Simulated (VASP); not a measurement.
AlP (space group F-43m): the measured cell of entry 9008831 of the Crystallography Open Database is

Space group F-43m (No. 216); a = b = c = 5.451 Å, α = β = γ = 90.00°

```json
[
 {"atom": "Al", "site": "4a", "symmetry": "-43m", "x": "0.0000", "y": "0.0000", "z": "0.0000"},
 {"atom": "P", "site": "4d", "symmetry": "-43m", "x": "0.7500", "y": "0.7500", "z": "0.7500"}
]
```
(The calculation used a cell of 2 atoms; values per cell refer to that cell.)

Calculation: SCAN meta-GGA, VASP's PBE PAW potentials (set 64) (plane waves; VASP 6.6.1). Run with 400 eV cut-off, 9×9×9 Γ-centred mesh, tetrahedra with Blöchl corrections, potentials Al P.

The calculation is for a static lattice at zero pressure; the measurement, whose temperature isn't given here, holds thermal and zero-point expansion. The entry's conditions were not checked, so it may have been measured under pressure.

**Question.** How far does the relaxed conventional cell lie from the measured one?

**Answer.** 
```csv
,measured,computed,difference
a (Å),5.451,5.465,+0.2 %
V (Å³/atom),20.25,20.40,+0.7 %
```

The structure comes from a measured AlP entry (F-43m) of the Crystallography Open Database, whose conditions weren't checked. It was relaxed first. Symmetry was kept, so distortions that lower it aren't found.
